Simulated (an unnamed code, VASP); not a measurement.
# Cross-check of Nb16H2O between VASP and the unnamed code, part 2 of 2

Aim: how closely do two programs agree when they are given the same cell, functional and k mesh? The cell is taken from a series of runs on this material, whose earlier steps may have relaxed, scaled, displaced or heated it; both programs get it as it stands.

VASP 6.6.1 and the unnamed code.

So far: Set-up; VASP: single point, PBE.

**3. The unnamed code: single point, PBE**

Level of this step: the unnamed code beside VASP: Kohn-Sham DFT, plane waves, PBE (unnamed code).

The unnamed code runs on its default PAW (the set named soft_2) files.

The same cell, functional, mesh and smearing now go to the unnamed code, which takes its cutoff from its data sets.

Contents of input.yaml:

```yaml
crystal:
  lattice:
    - [6.62, 0.0, 0.0]
    - [3.31, 4.6810468915, 0.0]
    - [0.0, 0.0, 23.7215703372]
  atoms:
    - { symbol: H, position: [0.0389270325, 0.6474116922, 0.7217326499] }
    - { symbol: H, position: [-0.1908299535, 0.634342023, 0.7211219062] }
    - { symbol: O_h, position: [-0.0117491372, 0.5196214624, 0.7143918494] }
    - { symbol: Nb, position: [9.71824e-05, 0.0004528462, 0.6066145922] }
    - { symbol: Nb_h, position: [0.4991633636, 0.0006052894, 0.6066316084] }
    - { symbol: Nb, position: [0.0012644689, 0.4974057842, 0.6147209763] }
    - { symbol: Nb_h, position: [0.4985009882, 0.5026316474, 0.607190178] }
    - { symbol: Nb, position: [0.7487569721, 0.5003148754, 0.5139775822] }
    - { symbol: Nb, position: [0.250955559, 0.5002817148, 0.5139389449] }
    - { symbol: Nb, position: [0.7519166081, -0.0039191322, 0.513445162] }
    - { symbol: Nb, position: [0.2481211817, 0.0037129034, 0.5132610738] }
    - { symbol: Nb_h, position: [0.0, 0.0, 0.414834402] }
    - { symbol: Nb, position: [0.5, 0.0, 0.414834402] }
    - { symbol: Nb, position: [0.0, 0.5, 0.414834402] }
    - { symbol: Nb, position: [0.5, 0.5, 0.414834402] }
    - { symbol: Nb, position: [0.75, 0.5, 0.316167939] }
    - { symbol: Nb, position: [0.25, 0.5, 0.316167939] }
    - { symbol: Nb, position: [0.75, 0.0, 0.316167939] }
    - { symbol: Nb, position: [0.25, 0.0, 0.316167939] }
kpoints:
  mp_grid: { grid: [8, 8, 1] }
scf:
  occupations: { method: fermi_dirac, width: 0.05 }
  n_extra_bands: 15
hamiltonian:
  xc: pbe
  pseudopotentials: { kind: paw }
output:
  forces: true
  write_potential: true
  volumetric_format: []
  core_levels:
    shells: { O_h: "1s", Nb_h: "3d" }
    counted_from: fermi_level
    add_spin: false
efield:
  axis: 3
  dipole_correction: true
```

On the command line:

```bash
$ dft run input.yaml --threads 8 --pin off --max-ram 20480MiB --backend cpu --events-out ev --progress --plain --runs-dir out
```

Numbers of over 12 decimals in the logs are rounded to 6 here.

The log of the run:

```text
scf.n_extra_bands = 15 over 108 filled bands (N_el = 216.0): the run solves 123 bands
Engine: dft, x86_64-unknown-linux-gnu
Pseudopotentials: kind: paw
Pseudopotential: H, paw, valence charge 1, recommended cutoff 420 eV (normal), H.paw
Pseudopotential: O, paw, valence charge 6, recommended cutoff 420 eV (normal), O.paw
Pseudopotential: Nb, paw, valence charge 13, recommended cutoff 420 eV (normal), Nb.paw
Functional definition: PBE
  parameter kappa = 0.804
  parameter beta = 0.066725
  exchange = pbe_x(kappa = kappa, mu = beta*pi^2/3)
  correlation = pbe_c(beta = beta)
Crystal: 19 atoms, lattice volume = 735.097 Å³
Basis set: ecut = 420 eV, 14383 PW (Γ), exchange–correlation on 90×80×320 points (8 copies of the dense FFT grid, shifted against one another)
Bands: 123, of which v1, the nominal top of the filled ones, is band 108 counted from 1 (107 counted from 0)
Symmetry: 1 space group operations
Space group: P1 (ITA 1), of the structure as read, at distance tolerance 9.0e-5 Å
k-points: 34 of 64 (time reversal used)
Non-local potential: H, projectors of the file, l = 0: 2, l = 1: 1
Non-local potential: O, projectors of the file, l = 0: 2, l = 1: 2, l = 2: 1
Non-local potential: Nb, projectors of the file, l = 0: 3, l = 1: 2, l = 2: 2, l = 3: 1
PAW form: soft (Blöchl's): semilocal exchange-correlation on the pseudo side does not see the compensation charge
PAW one-centre angular grid: H, 110 points (default); XC on 64 Gauss nodes
PAW one-centre angular grid: O, 110 points (default); XC on 64 Gauss nodes
PAW one-centre angular grid: Nb, 590 points (default); XC on 64 Gauss nodes
Initial density: superposition of atomic densities (neutral atoms: chi_scale 0, normalization atom), corrected by the library's trained network
Initial wavefunctions: pseudopotential atomic-orbital guess
Functional: x = pbe(κ = 0.804, μ = 0.219515), c = pbe(β = 0.066725)
SCF iter   1: F=—  HF=-73428.522031 eV  |F-HF|=—  |Δ(HF+E_count)|=         —  Δρ=8.54e-3  dr2=1.13e1  ethr=1.77e-3  p=0.270 e·Å  D=6.64e-2 V/Å  ΔV_dip=-1.57 eV  dr2_dipole=3.12e0  V_vac-E_F(+/−)=3.37/4.94 eV  ⟨swp⟩=9.2  Hψ=17918  notcnv=0  defer=1
efield: sawtooth ramp at fractional position 0.9690 (placed from the atoms, in the widest stretch of the axis that holds none; the zero of the levels goes with the place), width 0.1000; the density the first Hamiltonian is built on has a dipole p = 0.270 e·Å; the dipole correction subtracts the counter field D = 6.64e-2 V/Å, which shifts the + side's vacuum level by -1.57 eV against the − side's; the planar-averaged density in the ramp window peaks in size at 4.0e-5 e/Å³
preconditioner: auto → LDOS  [metal: Δε(μ)=0.003 eV  Ē_g=3.203 eV  σ=0.050 eV  W_gap=0.02  n_scr=120 (ndim 8)  ℏωp=12.7 eV  f_vac=0.505  D(μ)=21.89/eV (n_scr^D=148)  β→1.0]
SCF iter   2: F=—  HF=-73428.220112 eV  |F-HF|=—  |Δ(HF+E_count)|=   3.02e-1  Δρ=2.20e-3  dr2=1.19e-1  ethr=1.77e-3  p=0.184 e·Å  D=4.54e-2 V/Å  ΔV_dip=-1.08 eV  dr2_dipole=3.86e-4  V_vac-E_F(+/−)=3.40/4.48 eV  ⟨swp⟩=2.3  Hψ=5157  notcnv=0  defer=27
SCF iter   3: F=—  HF=-73428.217484 eV  |F-HF|=—  |Δ(HF+E_count)|=   2.63e-3  Δρ=1.03e-3  dr2=4.07e-2  ethr=5.52e-5  p=0.193 e·Å  D=4.75e-2 V/Å  ΔV_dip=-1.13 eV  dr2_dipole=6.91e-3  V_vac-E_F(+/−)=3.44/4.57 eV  ⟨swp⟩=2.7  Hψ=7595  notcnv=0  defer=29
SCF iter   4: F=—  HF=-73428.214356 eV  |F-HF|=—  |Δ(HF+E_count)|=   3.13e-3  Δρ=2.96e-4  dr2=4.55e-3  ethr=1.89e-5  p=0.191 e·Å  D=4.71e-2 V/Å  ΔV_dip=-1.12 eV  dr2_dipole=3.46e-4  V_vac-E_F(+/−)=3.43/4.55 eV  ⟨swp⟩=2.0  Hψ=5603  notcnv=0  defer=29
SCF iter   5: F=—  HF=-73428.214323 eV  |F-HF|=—  |Δ(HF+E_count)|=   3.24e-5  Δρ=7.93e-5  dr2=2.08e-4  ethr=2.11e-6  p=0.191 e·Å  D=4.69e-2 V/Å  ΔV_dip=-1.11 eV  dr2_dipole=1.52e-5  V_vac-E_F(+/−)=3.42/4.54 eV  ⟨swp⟩=2.0  Hψ=4515  notcnv=0  defer=29
SCF iter   6: F=—  HF=-73428.214329 eV  |F-HF|=—  |Δ(HF+E_count)|=   6.06e-6  Δρ=2.39e-5  dr2=7.50e-6  ethr=9.61e-8  p=0.191 e·Å  D=4.70e-2 V/Å  ΔV_dip=-1.12 eV  dr2_dipole=5.85e-8  V_vac-E_F(+/−)=3.42/4.54 eV  ⟨swp⟩=2.2  Hψ=5870  notcnv=0  defer=29
SCF iter   7: F=—  HF=-73428.213814 eV  |F-HF|=—  |Δ(HF+E_count)|=   5.15e-4  Δρ=9.81e-6  dr2=8.82e-7  ethr=3.47e-9  p=0.191 e·Å  D=4.70e-2 V/Å  ΔV_dip=-1.12 eV  dr2_dipole=3.59e-9  V_vac-E_F(+/−)=3.42/4.54 eV  ⟨swp⟩=3.0  Hψ=8765  notcnv=0  defer=29
SCF iter   8: F=—  HF=-73428.213815 eV  |F-HF|=—  |Δ(HF+E_count)|=   2.46e-7  Δρ=2.91e-6  dr2=1.39e-7  ethr=4.08e-10  p=0.191 e·Å  D=4.70e-2 V/Å  ΔV_dip=-1.12 eV  dr2_dipole=3.32e-8  V_vac-E_F(+/−)=3.42/4.54 eV  ⟨swp⟩=3.0  Hψ=7181  notcnv=0  defer=29
SCF iter   9: F=-73428.213815 eV  HF=-73428.213815 eV  |F-HF|=1.62e-9  |Δ(HF+E_count)|=   6.09e-8  Δρ=8.61e-7  dr2=1.21e-8  ethr=4.63e-11  p=0.191 e·Å  D=4.70e-2 V/Å  ΔV_dip=-1.12 eV  dr2_dipole=1.65e-10  V_vac-E_F(+/−)=3.42/4.54 eV  ⟨swp⟩=21.5  Hψ=33658  notcnv=0
[...]
── core hole 1/4: 1s of O_h 2 ──
── 1s of O_h 2: 532.522 eV over the cell without the hole, in 13 iterations ──
── core hole 2/4: 3d of Nb_h 4 ──
── 3d of Nb_h 4: 201.534 eV over the cell without the hole, in 11 iterations ──
── core hole 3/4: 3d of Nb_h 6 ──
── 3d of Nb_h 6: 201.507 eV over the cell without the hole, in 11 iterations ──
── core hole 4/4: 3d of Nb_h 11 ──
── 3d of Nb_h 11: 201.422 eV over the cell without the hole, in 11 iterations ──
SCF converged after 9 iterations
Free energy (F): -73428.213815 eV
Harris-Foulkes:  -73428.213815 eV  (|F-HF|=1.62e-9)
Internal energy: -73428.035370 eV  (E = F + TS)
E sigma→0 (E₀):  -73428.124592 eV
Entropy (-TS):   -0.178445 eV (-9.392 meV/atom)
Fermi energy:    4.938665 eV
Dipole field:    D = 0.047040 V/Å  (p = 0.191096 e·Å, saw-weighted, corrected)
Work function:   Φ+ = 3.4210 eV   Φ− = 4.5366 eV
Levels:          The Fermi level and band energies are counted from a zero that moves with the ramp; work functions are not
Vacuum region:   at the solve's end the planar-averaged density reaches 2.08e-5 e/Å³ inside the ramp window [0.9268, 0.1111] (bound 1e-5 e/Å³)
--- Per-component energies (eV) ---
  E_band       = -3824.154873
  E_kinetic    = 6499.575152
  E_local      = -200439.021048  (includes V_loc(G=0)·N_el)
  E_nonlocal   = 1977.311984
  E_hartree    = 96697.577319
  E_xc         = -2887.383487
  E_vxc        = -3506.954606  (∫ρ·V_xc dr)
  E_paw        = -49335.259752  (= ΣΔE_a)
  E_vpaw       = -1761.357201  (= ΣTr[D̂ρ^β])
  E_aug_tail   = 0.000162  (compensation charges beyond the density's cutoff)
  E_efield     = 0.004495  (sawtooth field / dipole correction)
  E_vefield    = 11.150710  (∫n·V_field dr)
  E_ewald      = 74059.159805
  E_smearing   = -0.178445  (= −TS)
  E_closure    = -0.000000  (closes the sum)
  Σ components = -73428.213815   (vs F -73428.213815, Δ=0.00e0)
--- Forces (eV/Å), atoms counted from 1 ---
  atom   1  H       -0.00328520    -0.01414040    -0.00244282
  atom   2  H       -0.01414581    -0.00300511     0.00061990
  atom   3  O_h      0.01514786     0.01696773     0.00154284
  atom   4  Nb      -0.00128666     0.00431847    -0.00321100
  atom   5  Nb_h     0.00094360     0.00138721    -0.00093143
  atom   6  Nb       0.00321271    -0.00486176    -0.01316147
  atom   7  Nb_h     0.00144458    -0.01174429    -0.07904364
  atom   8  Nb      -0.00073052    -0.00692405     0.03522276
  atom   9  Nb      -0.00340728    -0.00667571     0.03750658
  atom  10  Nb       0.00103241     0.01286025     0.02857130
  atom  11  Nb       0.00060064     0.00292204     0.02370873
  atom  12  Nb_h    -0.01027869     0.00389381    -0.42119380
  atom  13  Nb       0.00925217     0.00354468    -0.42129477
  atom  14  Nb       0.00012501    -0.00113949    -0.39439369
  atom  15  Nb       0.00187223     0.00338887    -0.52921547
  atom  16  Nb      -0.02803405     0.00118542     0.45840982
  atom  17  Nb       0.02706444     0.00105331     0.45805714
  atom  18  Nb       0.00005839    -0.04258143     0.41691568
  atom  19  Nb       0.00041468     0.03954126     0.40433019
  max |Σ_I F_I| component: 9.17e-6 eV/Å
--- Band table (eV; the first three rows and the last of 34) ---
  k-point 0: bands = [... 104 lower, 5.1104, 5.1306, 5.1401, 5.2355, 5.5008, 5.5347, 6.4342, 6.4761, ... 11 higher]
  k-point 1: bands = [... 104 lower, 5.1126, 5.1190, 5.1847, 5.2119, 5.3784, 5.4527, 6.0189, 6.0499, ... 11 higher]
  k-point 2: bands = [... 104 lower, 4.9841, 5.0066, 5.0082, 5.0771, 5.2916, 5.3023, 5.3972, 5.4835, ... 11 higher]
  k-point 33: bands = [... 104 lower, 4.5326, 4.5732, 4.6071, 4.6427, 4.6929, 4.7039, 5.0398, 5.1530, ... 11 higher]
--- Core levels from the Fermi level (as output.core_levels.counted_from types it; a hole's nearest image at 5.7 Å) ---
  the holes have no spin, as output.core_levels.add_spin types it
  atom         alike  shell      binding/eV   shift/eV difference/eV images/eV   SCF
  O_h 2            1     1s         532.522     +0.000       532.522         –    13
  Nb_h 4           1     3d         201.534     +0.000       201.534         –    11
  Nb_h 6           1     3d         201.507     -0.026       201.507         –    11
  Nb_h 11          1     3d         201.422     -0.111       201.422         –    11
  the dataset of O_h with a 1s hole: scattering error 0.001 eV (0.001 eV in the local channel); free atom: scalar-relativistic, large and small components
  the dataset of Nb_h with a 3d hole: scattering error 0.003 eV; free atom: scalar-relativistic, large and small components
  the two lines of Nb_h's 3d: 3d3/2 +1.656 eV and 3d5/2 -1.104 eV off its levels, 2 : 3 in strength
```

It took 3 min on 8 threads of Intel Xeon 6975P-C (Granite Rapids), shared host; peak memory 4.9 GiB.

**4. Comparison**

Known differences besides the potentials themselves: the cutoff is 420 eV in the unnamed code and 520 eV in VASP. Total energies have different zeros and are not compared.

Compared:

| quantity | unnamed code | VASP | difference |
| --- | --- | --- | --- |
| work function, lower of the two faces (eV) | 3.42 | 3.42 | 0.00 |
| work function, higher of the two faces (eV) | 4.54 | 4.54 | -0.01 |

Forces on 10 of the 19 atoms, those with the largest forces and the largest differences (eV/Å; atoms numbered as in POSCAR):

| atom | unnamed code x, y, z | VASP x, y, z |
| --- | --- | --- |
| H1 | -0.003, -0.014, -0.002 | 0.097, 0.017, 0.014 |
| H2 | -0.014, -0.003, 0.001 | -0.117, 0.021, 0.016 |
| O3 | 0.015, 0.017, 0.002 | 0.018, -0.034, -0.045 |
| Nb12 | -0.010, 0.004, -0.421 | -0.010, 0.004, -0.421 |
| Nb13 | 0.009, 0.004, -0.421 | 0.009, 0.004, -0.422 |
| Nb15 | 0.002, 0.003, -0.529 | 0.002, 0.004, -0.529 |
| Nb16 | -0.028, 0.001, 0.458 | -0.028, 0.001, 0.472 |
| Nb17 | 0.027, 0.001, 0.458 | 0.027, 0.001, 0.471 |
| Nb18 | 0.000, -0.043, 0.417 | 0.000, -0.043, 0.430 |
| Nb19 | 0.000, 0.040, 0.404 | 0.000, 0.039, 0.418 |

The forces differ by 22 meV/Å r.m.s., which is 13.3 % of the r.m.s. force of 0.170 eV/Å (both taken over all components). Where the cell holds vacuum, a pressure given here is an average over it and none of the material.

**5. What came out**

| Property | Result |
| --- | --- |
| r.m.s. force difference (single point, PBE) | 22 meV/Å |

What this shows: The r.m.s. force difference is 22 meV/Å (single point, PBE), beyond the 12 meV/Å picked in this series as the mark of a large difference. What causes the difference of the single point, PBE pair stays open here. How closely two codes agree says nothing of how well the functional describes the real material.

[Lines on the potential files, build, host, timing and source positions are cut from VASP's logs without a mark.]

[Logs are printed without paths, hosts, clocks, repeated set-up lines and the standing remarks that a program may print on its own settings, such as how far it seeks lower states.]

[Hosts, paths, dates, database ids (printed as entryN), source tags and the programs' standing remarks are cut or masked in the printed files.]

[VASP runs that did not converge can be left out without a line of their own.]
